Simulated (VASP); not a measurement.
These are PBE GGA, VASP's PBE PAW potentials (set 64) (plane waves; VASP) values and carry that method's errors.

Input for VASP

KPOINTS:
```
kpoints
0
Gamma
  9 9 9
0 0 0
```

**POSCAR**
```
PbS
1
   -0.0000000000     3.0028380899     3.0028380899
    3.0028380899    -0.0000000000     3.0028380899
    3.0028380899     3.0028380899    -0.0000000000
Pb S
1 1
Direct
  0.0000000000   0.0000000000   0.0000000000
  0.5000000000   0.5000000000   0.5000000000
```

### INCAR
```
LWAVE = .FALSE.
LCHARG = .FALSE.
PREC = Normal
ALGO = Fast   # Davidson, then RMM-DIIS
SIGMA = 0.05   # width (eV)
NELM = 100   # most electronic steps
LREAL = .FALSE.
EDIFFG = -0.03   # ionic stop
ISIF = 2
NELMIN = 4
ISMEAR = 0   # Gaussian
LASPH = .TRUE.   # aspherical one-centre terms
IBRION = 2
EDIFF = 1E-5   # SCF stop (eV)
GGA = PE   # PBE
LMAXMIX = 4   # l cut-off of mixed one-centre charges
NSW = 20
ENCUT = 400   # plane-wave cut-off (eV)
SYSTEM = PbS
```

POTCAR, in this order: Pb_d S (PBE.64 set). Program: vasp_std.

What VASP printed:

File OUTCAR:
```
 ion  position               nearest neighbor table
   1  0.000  0.000  0.000-   2 3.00   2 3.00   2 3.00   2 3.00   2 3.00   2 3.00
   2  0.500  0.500  0.500-   1 3.00   1 3.00   1 3.00   1 3.00   1 3.00   1 3.00
  LATTYP: Found a face centered cubic cell.
 ALAT       =     6.0056761798
 Subroutine PRICEL returns:
 Original cell was already a primitive cell.
 Subroutine GETGRP returns: Found 48 space group operations
The static configuration has the point symmetry O_h .
The dynamic configuration has the point symmetry O_h .
 Subroutine INISYM returns: Found 48 space group operations
 Subroutine IBZKPT returns following result:
 Found     35 irreducible k-points:

 Following reciprocal coordinates:
            Coordinates               Weight
  0.000000  0.000000  0.000000      1.000000
  0.111111  0.000000  0.000000      8.000000
  0.222222  0.000000  0.000000      8.000000
  0.333333  0.000000  0.000000      8.000000
  0.444444  0.000000  0.000000      8.000000
  0.111111  0.111111  0.000000      6.000000
  0.222222  0.111111  0.000000     24.000000
  0.333333  0.111111  0.000000     24.000000
  0.444444  0.111111  0.000000     24.000000
 -0.444444  0.111111  0.000000     24.000000
 -0.333333  0.111111  0.000000     24.000000
 -0.222222  0.111111  0.000000     24.000000
 -0.111111  0.111111  0.000000     12.000000
  0.222222  0.222222  0.000000      6.000000
  0.333333  0.222222  0.000000     24.000000
  0.444444  0.222222  0.000000     24.000000
 -0.444444  0.222222  0.000000     24.000000
 -0.333333  0.222222  0.000000     24.000000
 -0.222222  0.222222  0.000000     12.000000
  0.333333  0.333333  0.000000      6.000000
  0.444444  0.333333  0.000000     24.000000
 -0.444444  0.333333  0.000000     24.000000
 -0.333333  0.333333  0.000000     12.000000
  0.444444  0.444444  0.000000      6.000000
...
```

File OSZICAR:
```
       N       E                     dE             d eps       ncg     rms          rms(c)
DAV:   1     0.145092190422E+03    0.14509E+03   -0.85962E+03   996   0.122E+03
DAV:   2     0.248444220274E+01   -0.14261E+03   -0.13897E+03  1070   0.327E+02
DAV:   3    -0.901188302757E+01   -0.11496E+02   -0.11453E+02  1274   0.996E+01
DAV:   4    -0.927537970346E+01   -0.26350E+00   -0.26340E+00  1098   0.183E+01
DAV:   5    -0.928580159423E+01   -0.10422E-01   -0.10422E-01  1402   0.334E+00    0.438E+00
RMM:   6    -0.876291074932E+01    0.52289E+00   -0.79758E-01  1009   0.550E+00    0.289E+00
RMM:   7    -0.876816680252E+01   -0.52561E-02   -0.24198E-01  1129   0.350E+00    0.184E+00
RMM:   8    -0.877534727569E+01   -0.71805E-02   -0.37631E-02  1002   0.194E+00    0.508E-01
RMM:   9    -0.876920579587E+01    0.61415E-02   -0.10965E-02  1068   0.118E+00    0.142E-01
RMM:  10    -0.876962955881E+01   -0.42376E-03   -0.46476E-03  1218   0.618E-01    0.447E-02
RMM:  11    -0.876975253470E+01   -0.12298E-03   -0.83495E-04  1098   0.240E-01    0.802E-02
RMM:  12    -0.876973965241E+01    0.12882E-04   -0.10545E-04   906   0.918E-02    0.466E-02
RMM:  13    -0.876974276197E+01   -0.31096E-05   -0.17690E-05   674   0.450E-02
   1 F= -.87697428E+01 E0= -.87697428E+01  d E =-.876974E+01
```

OUTCAR:
```
------------------------ aborting loop because EDIFF is reached ----------------------------------------
  FORCE on cell =-STRESS in cart. coord.  units (eV):
  Direction    XX          YY          ZZ          XY          YZ          ZX
  --------------------------------------------------------------------------------------
  Total       -0.0465467     -0.0465467     -0.0465467      0.0000000      0.0000000      0.0000000
  in kB       -1.3771253     -1.3771253     -1.3771253      0.0000000      0.0000000      0.0000000
  external PRESSURE =      -1.3771253 kB  Pullay stress =       0.0000000 kB
  volume of cell :       54.15
      direct lattice vectors                 reciprocal lattice vectors
     0.000000000  3.002838090  3.002838090    -0.166509144  0.166509144  0.166509144
     3.002838090  0.000000000  3.002838090     0.166509144 -0.166509144  0.166509144
     3.002838090  3.002838090  0.000000000     0.166509144  0.166509144 -0.166509144
  FREE ENERGIE OF THE ION-ELECTRON SYSTEM (eV)
  ---------------------------------------------------
  free  energy   TOTEN  =        -8.7697427620 eV

  energy  without entropy=       -8.7697427620  energy(sigma->0) =       -8.76974276

 reached required accuracy - stopping structural energy minimisation
```
(Selected blocks of OUTCAR.)

OUTCAR:
```
 val. band max:        5.1559471845   @ k =   0.4444   0.0000   0.0000

 cond. band min:       5.9916691265   @ k =   0.4444   0.0000   0.0000


 Fermi energy:         5.3612611882

 k-point     1 :       0.0000    0.0000    0.0000
  band No.  band energies     occupation
      1     -11.4288      2.00000
      2     -11.4288      2.00000
      3     -11.4288      2.00000
      4     -11.4115      2.00000
      5     -11.4115      2.00000
      6      -7.9231      2.00000
      7      -0.7614      2.00000
      8       3.3555      2.00000
      9       3.3555      2.00000
     10       3.3555      2.00000
     11      10.4417      0.00000
     12      10.4418      0.00000
     13      10.4445      0.00000
     14      12.1650      0.00000

 k-point     2 :       0.1111    0.0000    0.0000
  band No.  band energies     occupation
      1     -11.4282      2.00000
      2     -11.4263      2.00000
      3     -11.4263      2.00000
      4     -11.4124      2.00000
      5     -11.4124      2.00000
      6      -7.8236      2.00000
      7      -1.0799      2.00000
      8       3.3862      2.00000
      9       3.3862      2.00000
     10       3.5900      2.00000
     11       9.4724      0.00000
     12       9.8474      0.00000
     13       9.8475      0.00000
     14      12.1018      0.00000

 k-point     3 :       0.2222    0.0000    0.0000
  band No.  band energies     occupation
      1     -11.4277      2.00000
      2     -11.4277      2.00000
      3     -11.4269      2.00000
      4     -11.4069      2.00000
      5     -11.4069      2.00000
      6      -7.5431      2.00000
      7      -1.8212      2.00000
      8       3.4750      2.00000
      9       3.4750      2.00000
     10       4.0985      2.00000
     11       8.0357      0.00000
     12       8.8216      0.00000
     13       8.8216      0.00000
     14      12.1604      0.00000

 k-point     4 :       0.3333    0.0000    0.0000
  band No.  band energies     occupation
...
```

Unless said otherwise, spin-orbit coupling is left out, though it shifts the bands of the heavy elements here.

The compound is PbS in the rock salt structure. It was relaxed first. The Gamma-centred 9 9 9 mesh has no point at L (0.5, 0, 0), where the band edges of PbS lie. The printed band edges are only those of the nearest mesh point, and the gap between them is too wide.
